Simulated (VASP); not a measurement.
A VASP calculation is set up with these files.

### INCAR
```
SYSTEM = MgB2
PREC = Accurate
ENCUT = 520
EDIFF = 1E-6
NELM = 100
ALGO = Normal
LREAL = .FALSE.
LASPH = .TRUE.
ISMEAR = 1
SIGMA = 0.1
GGA = PE
LWAVE = .FALSE.
LCHARG = .FALSE.
ISIF = 2
IBRON = 2
NSW = 10
POTIM = 0.5
ISYM = 0
```

### KPOINTS
```
Automatic mesh
0
Gamma
8 8 7
0 0 0
```

**POSCAR**
```
MgB2
1
    1.5759000000    -2.7295380000     0.0000000000
    1.5759000000     2.7295380000     0.0000000000
    0.0000000000     0.0000000000     3.5904000000
Mg B
1 2
Direct
  0.0289144227   0.0472325410   0.0000000000
  0.3333330000   0.6666670000   0.5000000000
  0.6666670000   0.3333330000   0.5000000000
```

POTCAR, in this order: Mg B (PBE.64 set). Program: vasp_std.

Output of the run:

standard output:
```
...
DAV:  11    -0.152207653810E+02    0.35612E-06   -0.17102E-05  4192   0.281E-02    0.269E-03
DAV:  12    -0.152207651231E+02    0.25787E-06   -0.25118E-06  4424   0.916E-03
      1 T=     0. E= -.15220759E+02 F= -.15220765E+02 E0= -.15220626E+02  EK= 0.65009E-05 SP= 0.00E+00 SK= 0.00E+00
 bond charge predicted
       N       E                     dE             d eps       ncg     rms          rms(c)
DAV:   1    -0.152208170425E+02   -0.51662E-04   -0.53847E-06  3864   0.199E-02    0.473E-04
DAV:   2    -0.152208170359E+02    0.66244E-08   -0.41221E-08  2376   0.179E-03
      2 T=     0. E= -.15220759E+02 F= -.15220817E+02 E0= -.15220678E+02  EK= 0.58453E-04 SP= 0.00E+00 SK= 0.00E+00
Information: wavefunction orthogonal band    8  0.1305
 bond charge predicted
 prediction of wavefunctions
       N       E                     dE             d eps       ncg     rms          rms(c)
DAV:   1    -0.152209208590E+02   -0.10382E-03   -0.72936E-06  4176   0.203E-02    0.813E-04
DAV:   2    -0.152209208462E+02    0.12835E-07   -0.79632E-08  2296   0.260E-03
      3 T=     1. E= -.15220759E+02 F= -.15220921E+02 E0= -.15220782E+02  EK= 0.16226E-03 SP= 0.00E+00 SK= 0.00E+00
 bond charge predicted
 prediction of wavefunctions
       N       E                     dE             d eps       ncg     rms          rms(c)
DAV:   1    -0.152210761796E+02   -0.15532E-03   -0.45210E-05  3616   0.581E-02    0.113E-03
DAV:   2    -0.152210761664E+02    0.13249E-07   -0.24192E-07  3560   0.446E-03
      4 T=     1. E= -.15220759E+02 F= -.15221076E+02 E0= -.15220938E+02  EK= 0.31759E-03 SP= 0.00E+00 SK= 0.00E+00
 bond charge predicted
 prediction of wavefunctions
       N       E                     dE             d eps       ncg     rms          rms(c)
DAV:   1    -0.152212825103E+02   -0.20633E-03   -0.80277E-05  3616   0.774E-02    0.152E-03
DAV:   2    -0.152212824922E+02    0.18143E-07   -0.44058E-07  4872   0.596E-03
      5 T=     2. E= -.15220759E+02 F= -.15221282E+02 E0= -.15221144E+02  EK= 0.52393E-03 SP= 0.00E+00 SK= 0.00E+00
 bond charge predicted
 prediction of wavefunctions
       N       E                     dE             d eps       ncg     rms          rms(c)
DAV:   1    -0.152215391701E+02   -0.25666E-03   -0.12489E-04  3616   0.966E-02    0.190E-03
DAV:   2    -0.152215391443E+02    0.25714E-07   -0.68285E-07  5232   0.739E-03
      6 T=     3. E= -.15220759E+02 F= -.15221539E+02 E0= -.15221401E+02  EK= 0.78063E-03 SP= 0.00E+00 SK= 0.00E+00
 bond charge predicted
 prediction of wavefunctions
       N       E                     dE             d eps       ncg     rms          rms(c)
DAV:   1    -0.152218453163E+02   -0.30615E-03   -0.17911E-04  3616   0.116E-01    0.228E-03
DAV:   2    -0.152218452823E+02    0.33983E-07   -0.97653E-07  5480   0.883E-03
      7 T=     4. E= -.15220758E+02 F= -.15221845E+02 E0= -.15221707E+02  EK= 0.10868E-02 SP= 0.00E+00 SK= 0.00E+00
 bond charge predicted
 prediction of wavefunctions
       N       E                     dE             d eps       ncg     rms          rms(c)
DAV:   1    -0.152221999452E+02   -0.35463E-03   -0.24271E-04  3616   0.135E-01    0.265E-03
DAV:   2    -0.152221999019E+02    0.43350E-07   -0.13186E-06  5680   0.103E-02
      8 T=     6. E= -.15220758E+02 F= -.15222200E+02 E0= -.15222062E+02  EK= 0.14416E-02 SP= 0.00E+00 SK= 0.00E+00
 bond charge predicted
 prediction of wavefunctions
       N       E                     dE             d eps       ncg     rms          rms(c)
DAV:   1    -0.152226018921E+02   -0.40195E-03   -0.31557E-04  3616   0.154E-01    0.303E-03
DAV:   2    -0.152226018402E+02    0.51901E-07   -0.17112E-06  5768   0.117E-02
      9 T=     7. E= -.15220758E+02 F= -.15222602E+02 E0= -.15222465E+02  EK= 0.18437E-02 SP= 0.00E+00 SK= 0.00E+00
 bond charge predicted
 prediction of wavefunctions
       N       E                     dE             d eps       ncg     rms          rms(c)
DAV:   1    -0.152230498382E+02   -0.44795E-03   -0.39738E-04  3616   0.172E-01    0.340E-03
DAV:   2    -0.152230497756E+02    0.62595E-07   -0.21515E-06  5776   0.131E-02
     10 T=     9. E= -.15220758E+02 F= -.15223050E+02 E0= -.15222913E+02  EK= 0.22919E-02 SP= 0.00E+00 SK= 0.00E+00
 bond charge predicted
 prediction of wavefunctions
 wavefunctions rotated
```

### OUTCAR
```
------------------------ aborting loop because EDIFF is reached ----------------------------------------
  FORCE on cell =-STRESS in cart. coord.  units (eV):
  Direction    XX          YY          ZZ          XY          YZ          ZX
  --------------------------------------------------------------------------------------
  Total       -1.9304744     -1.9566369     -1.2979205      0.0132503     -0.0000129     -0.0000276
  in kB     -100.1345589   -101.4916226    -67.3237101      0.6872982     -0.0006694     -0.0014294
  external PRESSURE =     -89.6499639 kB  Pullay stress =       0.0000000 kB
  kinetic pressure (ideal gas correction) =      0.07 kB
  total pressure  =    -89.58 kB
  Total+kin.   -99.952    -101.460     -67.324       0.763      -0.001      -0.001
  volume of cell :       30.89
      direct lattice vectors                 reciprocal lattice vectors
     1.575900000 -2.729538000  0.000000000     0.317279015 -0.183181183  0.000000000
     1.575900000  2.729538000  0.000000000     0.317279015  0.183181183  0.000000000
     0.000000000  0.000000000  3.590400000     0.000000000  0.000000000  0.278520499
 POSITION                                       TOTAL-FORCE (eV/Angst)
 -----------------------------------------------------------------------------------
      0.11797      0.04916      3.59039        -0.440965     -0.183779      0.000055
      1.57836      0.91095      1.79521         0.235538      0.107125     -0.000160
      1.57801     -0.90906      1.79520         0.205725      0.076782      0.000106
 -----------------------------------------------------------------------------------
    total drift:                                0.000299      0.000128      0.000002
  FREE ENERGIE OF THE ION-ELECTRON SYSTEM (eV)
  ---------------------------------------------------
  free  energy   TOTEN  =       -15.2230497756 eV

  energy  without entropy=      -15.2226390277  energy(sigma->0) =      -15.22291286
  ENERGY OF THE ELECTRON-ION-THERMOSTAT SYSTEM (eV)
  ---------------------------------------------------
% ion-electron   TOTEN  =       -15.223050  see above
  kinetic energy EKIN   =         0.002292
  kin. lattice  EKIN_LAT=         0.000000  (temperature    8.87 K)
  nose potential ES     =         0.000000
  nose kinetic   EPS    =         0.000000
  ---------------------------------------------------
  total energy   ETOTAL =       -15.220758 eV
```
(Selected blocks of OUTCAR.)

Problem. Read input and log: which fault does this run have?
(A) LSORBIT needs the non-collinear program vasp_ncl
(B) IBRION is misspelt, so VASP ignores the line and takes its default
(C) LEPSILON was set for a metal
(D) fractional coordinates stand under the word Cartesian

Solution. B, IBRION is misspelt, so VASP ignores the line and takes its default. The run ends without an error. Against the sound run, the energy per atom (σ→0) increases by 0.011 eV/atom; the pressure rises by 0.44 GPa; the largest force rises by 0.487 eV/Å.

To mend it, set IBRION = 2, set NSW = 40, set EDIFFG = -0.01, remove IBRON, remove POTIM, remove ISYM.

The mended run (PBE GGA, plane waves, VASP's PBE PAW potentials (set 64)) converges, and its OSZICAR ends with
```
   6 F= -.15252973E+02 E0= -.15252857E+02  d E =-.174894E-03
```

The compound is MgB2 in the AlB2 type structure. The cell was not relaxed at this level, atoms are displaced from their ideal sites.
